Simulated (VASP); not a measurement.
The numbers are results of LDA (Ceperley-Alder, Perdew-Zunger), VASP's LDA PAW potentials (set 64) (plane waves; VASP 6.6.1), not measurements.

VASP ran on this input.

**POSCAR**
```
K2Se
5.2812550
  0.0000000000   0.7071068313   0.7071068313
  0.7071068313   0.0000000000   0.7071068313
  0.7071068313   0.7071068313   0.0000000000
K Se
2 1
Cartesian
  0.3535534156   0.3535534156   0.3535534156
  1.0606602469   1.0606602469   1.0606602469
  0.7071068313   0.7071068313   1.4142136626
```

KPOINTS:
```
Automatic mesh
0
Gamma
5 5 5
0 0 0
```

### INCAR
```
! general
SYSTEM =K2Se
PREC   =Accurate
ENCUT  =530
LREAL  =.False.
LASPH  =.True.

! electronic loop
EDIFF  =1E-7
NELM   =100
ALGO   =Normal
LMAXMIX=4

! smearing
ISMEAR =0
SIGMA  =0.05

! ions
IBRION =6
NSW    =1
ISIF   =3
POTIM  =0.015
NFREE  =2

! output
LWAVE  =.False.
LCHARG =.False.
```

POTCAR, in this order: K_sv Se (LDA.64 set). Program: vasp_std.

Output of the run:

### OUTCAR
```
 ion  position               nearest neighbor table
   1  0.250  0.250  0.250-   3 3.23   3 3.23   3 3.23   3 3.23   2 3.73   2 3.73   2 3.73   2 3.73
                             2 3.73   2 3.73
   2  0.750  0.750  0.750-   3 3.23   3 3.23   3 3.23   3 3.23   1 3.73   1 3.73   1 3.73   1 3.73
                             1 3.73   1 3.73
   3  0.000  0.000  0.000-   2 3.23   2 3.23   2 3.23   1 3.23   1 3.23   1 3.23   2 3.23   1 3.23
  LATTYP: Found a face centered cubic cell.
 ALAT       =     7.4688229766
 Subroutine PRICEL returns:
 Original cell was already a primitive cell.
 Subroutine GETGRP returns: Found 48 space group operations
The static configuration has the point symmetry O_h .
The dynamic configuration has the point symmetry O_h .
 Subroutine INISYM returns: Found 48 space group operations
 Subroutine IBZKPT returns following result:
 Found     10 irreducible k-points:

 Following reciprocal coordinates:
            Coordinates               Weight
  0.000000  0.000000  0.000000      1.000000
  0.200000  0.000000  0.000000      8.000000
  0.400000  0.000000  0.000000      8.000000
  0.200000  0.200000  0.000000      6.000000
  0.400000  0.200000  0.000000     24.000000
 -0.400000  0.200000  0.000000     24.000000
 -0.200000  0.200000  0.000000     12.000000
  0.400000  0.400000  0.000000      6.000000
 -0.400000  0.400000  0.000000     12.000000
 -0.400000  0.400000  0.200000     24.000000
 Subroutine IBZKPT_HF returns following result:
   k-points           NKPTS =     10   k-points in BZ     NKDIM =     10   number of bands    NBANDS=     16
   number of dos      NEDOS =    301   number of ions     NIONS =      3
   total plane-waves  NPLWV =  64000
   dimension x,y,z NGX =    40 NGY =   40 NGZ =   40
   dimension x,y,z NGXF=    80 NGYF=   80 NGZF=   80
   ions per type =               2   1
   PREC   = accura    normal or accurate (medium, high low for compatibility)
   ISTART =      0    job   : 0-new  1-cont  2-samecut
   ICHARG =      2    charge: 1-file 2-atom 10-const
   ISPIN  =      1    spin polarized calculation?
...
```

File OUTCAR:
```


   1 f  =    3.991835 THz    25.081440 2PiTHz  133.153287 cm-1    16.508896 meV

   2 f  =    3.991835 THz    25.081440 2PiTHz  133.153287 cm-1    16.508896 meV

   3 f  =    3.991835 THz    25.081440 2PiTHz  133.153287 cm-1    16.508896 meV

   4 f  =    3.826516 THz    24.042707 2PiTHz  127.638821 cm-1    15.825190 meV

   5 f  =    3.826516 THz    24.042707 2PiTHz  127.638821 cm-1    15.825190 meV

   6 f  =    3.826516 THz    24.042707 2PiTHz  127.638821 cm-1    15.825190 meV

   7 f/i=    0.001579 THz     0.009923 2PiTHz    0.052680 cm-1     0.006531 meV

   8 f/i=    0.001579 THz     0.009923 2PiTHz    0.052680 cm-1     0.006531 meV

   9 f/i=    0.001579 THz     0.009923 2PiTHz    0.052680 cm-1     0.006531 meV

 ELASTIC MODULI CONTR FROM IONIC RELAXATION (kBar)
 Direction    XX          YY          ZZ          XY          YZ          ZX
 --------------------------------------------------------------------------------
 XX          -0.0000     -0.0000     -0.0000     -0.0000      0.0000     -0.0000
 YY          -0.0000     -0.0000     -0.0000     -0.0000     -0.0000      0.0000
 ZZ          -0.0000     -0.0000     -0.0000      0.0000     -0.0000     -0.0000
 XY          -0.0000     -0.0000      0.0000    -44.7105      0.0000      0.0000
 YZ           0.0000     -0.0000     -0.0000      0.0000    -44.7105      0.0000
 ZX          -0.0000      0.0000     -0.0000      0.0000      0.0000    -44.7105
 --------------------------------------------------------------------------------

 TOTAL ELASTIC MODULI (kBar)
 Direction    XX          YY          ZZ          XY          YZ          ZX
 --------------------------------------------------------------------------------
 XX         340.4661    135.8341    135.8341      0.0000      0.0000      0.0000
 YY         135.8341    340.4661    135.8341      0.0000      0.0000      0.0000
 ZZ         135.8341    135.8341    340.4661      0.0000      0.0000     -0.0000
 XY           0.0000      0.0000      0.0000     88.0133      0.0000      0.0000
 YZ           0.0000      0.0000      0.0000      0.0000     88.0133      0.0000
 ZX           0.0000      0.0000     -0.0000      0.0000      0.0000     88.0133
 --------------------------------------------------------------------------------
```
(Selected blocks of OUTCAR.)

The structure comes from a computed database's K2Se entry (Fm-3m); how it stands against other phases isn't given here. It was relaxed first, which changed the volume by -8 %.
